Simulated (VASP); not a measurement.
Calculation: LDA (Ceperley-Alder, Perdew-Zunger), VASP's LDA PAW potentials (set 64) (plane waves; VASP 6.6.1).

A VASP calculation is set up with these files.

**INCAR**
```
LMAXMIX  =  4   ! l cut-off of mixed one-centre charges
LASPH  =  .TRUE.   ! aspherical one-centre terms
EDIFF  =  1E-6   ! SCF stop (eV)
SIGMA  =  0.1   ! width (eV)
PREC  =  Accurate
ISIF  =  3
NSW  =  60
SYSTEM  =  ScC
IBRION  =  2
ALGO  =  Normal
ENCUT  =  520   ! plane-wave cut-off (eV)
LREAL  =  .FALSE.
NELM  =  100   ! most electronic steps
LCHARG  =  .FALSE.
ISMEAR  =  1
EDIFFG  =  -0.01
LWAVE  =  .FALSE.
```

File POSCAR:
```
ScC
1
    0.0000000000     2.2995994031     2.2995994031
    2.2995994031     0.0000000000     2.2995994031
    2.2995994031     2.2995994031    -0.0000000000
Sc C
1 1
Direct
  0.0000000000   0.0000000000   0.0000000000
  0.5000000000   0.5000000000   0.5000000000
```

File KPOINTS:
```
kpoints
0
G
12 12 12
0 0 0
```

POTCAR, in this order: Sc_sv C (LDA.64 set). Program: vasp_std.

The resulting files:

### OUTCAR
```
 ion  position               nearest neighbor table
   1  0.000  0.000  0.000-   2 2.30   2 2.30   2 2.30   2 2.30   2 2.30   2 2.30
   2  0.500  0.500  0.500-   1 2.30   1 2.30   1 2.30   1 2.30   1 2.30   1 2.30
  LATTYP: Found a face centered cubic cell.
 ALAT       =     4.5991988062
 Subroutine PRICEL returns:
 Original cell was already a primitive cell.
 Subroutine GETGRP returns: Found 48 space group operations
The static configuration has the point symmetry O_h .
The dynamic configuration has the point symmetry O_h .
 Subroutine INISYM returns: Found 48 space group operations
 Subroutine IBZKPT returns following result:
 Found     72 irreducible k-points:

 Following reciprocal coordinates:
            Coordinates               Weight
  0.000000  0.000000  0.000000      1.000000
  0.083333  0.000000  0.000000      8.000000
  0.166667  0.000000  0.000000      8.000000
  0.250000  0.000000  0.000000      8.000000
  0.333333  0.000000  0.000000      8.000000
  0.416667  0.000000  0.000000      8.000000
  0.500000  0.000000  0.000000      4.000000
  0.083333  0.083333  0.000000      6.000000
  0.166667  0.083333  0.000000     24.000000
  0.250000  0.083333  0.000000     24.000000
  0.333333  0.083333  0.000000     24.000000
  0.416667  0.083333  0.000000     24.000000
  0.500000  0.083333  0.000000     24.000000
 -0.416667  0.083333  0.000000     24.000000
 -0.333333  0.083333  0.000000     24.000000
 -0.250000  0.083333  0.000000     24.000000
 -0.166667  0.083333  0.000000     24.000000
 -0.083333  0.083333  0.000000     12.000000
  0.166667  0.166667  0.000000      6.000000
  0.250000  0.166667  0.000000     24.000000
  0.333333  0.166667  0.000000     24.000000
  0.416667  0.166667  0.000000     24.000000
  0.500000  0.166667  0.000000     24.000000
 -0.416667  0.166667  0.000000     24.000000
 -0.333333  0.166667  0.000000     24.000000
 -0.250000  0.166667  0.000000     24.000000
 -0.166667  0.166667  0.000000     12.000000
  0.250000  0.250000  0.000000      6.000000
  0.333333  0.250000  0.000000     24.000000
  0.416667  0.250000  0.000000     24.000000
  0.500000  0.250000  0.000000     24.000000
 -0.416667  0.250000  0.000000     24.000000
 -0.333333  0.250000  0.000000     24.000000
 -0.250000  0.250000  0.000000     12.000000
  0.333333  0.333333  0.000000      6.000000
  0.416667  0.333333  0.000000     24.000000
  0.500000  0.333333  0.000000     24.000000
 -0.416667  0.333333  0.000000     24.000000
 -0.333333  0.333333  0.000000     12.000000
  0.416667  0.416667  0.000000      6.000000
   k-points           NKPTS =     72   k-points in BZ     NKDIM =     72   number of bands    NBANDS=     11
   number of dos      NEDOS =    301   number of ions     NIONS =      2
   total plane-waves  NPLWV =  13824
   dimension x,y,z NGX =    24 NGY =   24 NGZ =   24
   dimension x,y,z NGXF=    48 NGYF=   48 NGZF=   48
   ions per type =               1   1
   PREC   = accura    normal or accurate (medium, high low for compatibility)
   ISTART =      0    job   : 0-new  1-cont  2-samecut
   ICHARG =      2    charge: 1-file 2-atom 10-const
   ISPIN  =      1    spin polarized calculation?
   LNONCOLLINEAR =      F non collinear calculations
   LSORBIT =      F    spin-orbit coupling
   INIWAV =      1    electr: 0-lowe 1-rand  2-diag
   ENCUT  =  520.0 eV  38.22 Ry    6.18 a.u.   6.05  6.05  6.05*2*pi/ulx,y,z
   NELM   =    100;   NELMIN=  2; NELMDL= -5     # of ELM steps
   EDIFF  = 0.1E-05   stopping-criterion for ELM
   LREAL  =      F    real-space projection
   NLSPLINE    = F    spline interpolate recip. space projectors
   LMAXMIX     =    4 max onsite mixed and CHGCAR
...
```

### OSZICAR
```
       N       E                     dE             d eps       ncg     rms          rms(c)
DAV:   1     0.104212976823E+03    0.10421E+03   -0.69043E+03  1608   0.143E+03
DAV:   2    -0.130117663080E+02   -0.11722E+03   -0.11416E+03  1705   0.417E+02
DAV:   3    -0.199627837961E+02   -0.69510E+01   -0.65570E+01  2628   0.100E+02
DAV:   4    -0.201853927651E+02   -0.22261E+00   -0.21125E+00  2494   0.124E+01
DAV:   5    -0.201877110471E+02   -0.23183E-02   -0.23168E-02  2110   0.105E+00    0.137E+01
DAV:   6    -0.173425973411E+02    0.28451E+01   -0.14185E+01  2582   0.451E+01    0.497E+00
DAV:   7    -0.172907894984E+02    0.51808E-01   -0.22005E-01  2527   0.529E+00    0.322E+00
DAV:   8    -0.172630952717E+02    0.27694E-01   -0.77627E-02  2437   0.299E+00    0.628E-01
DAV:   9    -0.172618171275E+02    0.12781E-02   -0.13103E-03  2337   0.336E-01    0.364E-01
DAV:  10    -0.172611522522E+02    0.66488E-03   -0.30101E-03  2476   0.540E-01    0.318E-02
DAV:  11    -0.172611532226E+02   -0.97046E-06   -0.61553E-05  2950   0.113E-01    0.136E-02
DAV:  12    -0.172611522955E+02    0.92717E-06   -0.13728E-05  2640   0.540E-02    0.658E-03
DAV:  13    -0.172611517082E+02    0.58729E-06   -0.14304E-06  1599   0.244E-02
   1 F= -.17261152E+02 E0= -.17260778E+02  d E =-.172612E+02
```

File OUTCAR:
```
------------------------ aborting loop because EDIFF is reached ----------------------------------------
  FORCE on cell =-STRESS in cart. coord.  units (eV):
  Direction    XX          YY          ZZ          XY          YZ          ZX
  --------------------------------------------------------------------------------------
  Total       -0.0074798     -0.0074798     -0.0074798     -0.0000000      0.0000000     -0.0000000
  in kB       -0.4927334     -0.4927334     -0.4927334     -0.0000000      0.0000000     -0.0000000
  external PRESSURE =      -0.4927334 kB  Pullay stress =       0.0000000 kB
  volume of cell :       24.32
      direct lattice vectors                 reciprocal lattice vectors
     0.000000000  2.299599403  2.299599403    -0.217429175  0.217429175  0.217429175
     2.299599403  0.000000000  2.299599403     0.217429175 -0.217429175  0.217429175
     2.299599403  2.299599403  0.000000000     0.217429175  0.217429175 -0.217429175
  FREE ENERGIE OF THE ION-ELECTRON SYSTEM (eV)
  ---------------------------------------------------
  free  energy   TOTEN  =       -17.2611517082 eV

  energy  without entropy=      -17.2600308934  energy(sigma->0) =      -17.26077810

 reached required accuracy - stopping structural energy minimisation
```
(Selected blocks of OUTCAR.)

### OUTCAR
```
 val. band max:        4.4174123436   @ k =  -0.4167   0.4167   0.0833

 cond. band min:       4.4426706090   @ k =   0.2500   0.0000   0.0000


 Fermi energy:         4.4342946964

 k-point     1 :       0.0000    0.0000    0.0000
  band No.  band energies     occupation
      1     -42.1945      2.00000
      2     -20.9825      2.00000
      3     -20.9825      2.00000
      4     -20.9825      2.00000
      5      -5.8436      2.00000
      6       6.6992      0.00000
      7       6.6992      0.00000
      8       6.6992      0.00000
      9       7.5214      0.00000
     10       7.5214      0.00000
     11       7.5214      0.00000

 k-point     2 :       0.0833    0.0000    0.0000
  band No.  band energies     occupation
      1     -42.1892      2.00000
      2     -21.0227      2.00000
      3     -20.9859      2.00000
      4     -20.9859      2.00000
      5      -5.7036      2.00000
      6       5.9115     -0.00000
      7       6.1131     -0.00000
      8       6.1131     -0.00000
      9       7.7281      0.00000
     10       7.7281      0.00000
     11       7.9748      0.00000

 k-point     3 :       0.1667    0.0000    0.0000
  band No.  band energies     occupation
      1     -42.1747      2.00000
      2     -21.1308      2.00000
      3     -20.9952      2.00000
      4     -20.9952      2.00000
      5      -5.3028      2.00000
      6       4.6284     -0.01926
      7       5.2229     -0.00000
      8       5.2229     -0.00000
      9       8.1055      0.00000
     10       8.1055      0.00000
     11       8.4525      0.00000

 k-point     4 :       0.2500    0.0000    0.0000
  band No.  band energies     occupation
      1     -42.1549      2.00000
      2     -21.2747      2.00000
      3     -21.0079      2.00000
      4     -21.0079      2.00000
      5      -4.6959      2.00000
      6       3.2819      2.00000
      7       4.4427      0.85878
      8       4.4427      0.85878
      9       8.6285      0.00000
...
```

The structure comes from a computed database's ScC entry (Fm-3m); how it stands against other phases isn't given here. It was relaxed first, which changed the volume by -5 %. The start is the result of an earlier pass. The electron count is odd and the run is not spin-polarised, which forces a metal.
